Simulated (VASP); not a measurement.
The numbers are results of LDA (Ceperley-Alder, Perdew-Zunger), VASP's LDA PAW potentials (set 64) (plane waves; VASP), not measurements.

A VASP calculation is set up with these files.

KPOINTS:
```
Automatic mesh
0
Gamma
6 6 4
0 0 0
```

**INCAR**
```
ALGO = Normal
EDIFF = 1E-6
EDIFFG = -0.01
ENCUT = 500
IBRION = 2
ISIF = 3
ISMEAR = 0
LASPH = .TRUE.
LATTICE_CONSTRAINTS = .FALSE. .FALSE. .TRUE.
LCHARG = .FALSE.
LREAL = .FALSE.
LWAVE = .FALSE.
NELM = 100
NSW = 30
PREC = Accurate
SIGMA = 0.05
SYSTEM = Si
```

File POSCAR:
```
Si
1
    3.9050801881     0.0000000000     0.0000000000
    0.0000000000     3.9050801881     0.0000000000
    0.0000000000     0.0000000000     5.2966163031
Si
4
Direct
  1.0000000000   0.0000000000   1.0000000000
  0.5000000000   0.0000000000   0.2500000000
  0.5000000000   0.5000000000   0.5000000000
  0.0000000000   0.5000000000   0.7500000000
```

POTCAR, in this order: Si (LDA.64 set). Program: vasp_std.

What VASP printed:

OSZICAR:
```
       N       E                     dE             d eps       ncg     rms          rms(c)
DAV:   1     0.275861564920E+02    0.27586E+02   -0.58694E+03   720   0.103E+03
DAV:   2    -0.220710621844E+02   -0.49657E+02   -0.45868E+02  1028   0.139E+02
DAV:   3    -0.242632052560E+02   -0.21921E+01   -0.21643E+01   936   0.283E+01
DAV:   4    -0.242968358690E+02   -0.33631E-01   -0.33599E-01   872   0.462E+00
DAV:   5    -0.242976600778E+02   -0.82421E-03   -0.82397E-03   920   0.613E-01    0.700E+00
DAV:   6    -0.239462862057E+02    0.35137E+00   -0.17645E-01   788   0.229E+00    0.421E+00
DAV:   7    -0.237850359956E+02    0.16125E+00   -0.34243E-01   808   0.320E+00    0.294E-01
DAV:   8    -0.237853607141E+02   -0.32472E-03   -0.21667E-02   852   0.990E-01    0.900E-02
DAV:   9    -0.237852301274E+02    0.13059E-03   -0.85038E-04   856   0.184E-01    0.818E-02
DAV:  10    -0.237852578359E+02   -0.27709E-04   -0.61751E-05   852   0.562E-02    0.756E-02
DAV:  11    -0.237852583130E+02   -0.47706E-06   -0.32210E-06   832   0.131E-02
   1 F= -.23785258E+02 E0= -.23785142E+02  d E =-.237853E+02
```

**OUTCAR**
```
------------------------ aborting loop because EDIFF is reached ----------------------------------------
  FORCE on cell =-STRESS in cart. coord.  units (eV):
  Direction    XX          YY          ZZ          XY          YZ          ZX
  --------------------------------------------------------------------------------------
  Total       -1.7073322     -1.7073322      0.0218313      0.0000000      0.0000000      0.0000000
  in kB      -33.8664907    -33.8664907      0.4330435      0.0000000      0.0000000      0.0000000
  external PRESSURE =     -22.4333126 kB  Pullay stress =       0.0000000 kB
  volume of cell :       80.77
      direct lattice vectors                 reciprocal lattice vectors
     3.905080188  0.000000000  0.000000000     0.256076688  0.000000000  0.000000000
     0.000000000  3.905080188  0.000000000     0.000000000  0.256076688  0.000000000
     0.000000000  0.000000000  5.296616303     0.000000000  0.000000000  0.188799781
 POSITION                                       TOTAL-FORCE (eV/Angst)
 -----------------------------------------------------------------------------------
      0.00000      0.00000      0.00000        -0.000000      0.000000      0.000000
      1.95254      0.00000      1.32415         0.000000     -0.000000     -0.000000
      1.95254      1.95254      2.64831        -0.000000      0.000000      0.000000
      0.00000      1.95254      3.97246         0.000000     -0.000000     -0.000000
 -----------------------------------------------------------------------------------
    total drift:                               -0.000000      0.000000      0.000000
  FREE ENERGIE OF THE ION-ELECTRON SYSTEM (eV)
  ---------------------------------------------------
  free  energy   TOTEN  =       -23.7852583130 eV

  energy  without entropy=      -23.7850253182  energy(sigma->0) =      -23.78514182

 reached required accuracy - stopping structural energy minimisation
```
(Selected blocks of OUTCAR.)

The compound is Si in the diamond structure. This cell is periodic bulk without surfaces, stretched in plane by about 2 % along both axes, as in a film on a (001) substrate. Only its length along the third axis is free to relax.
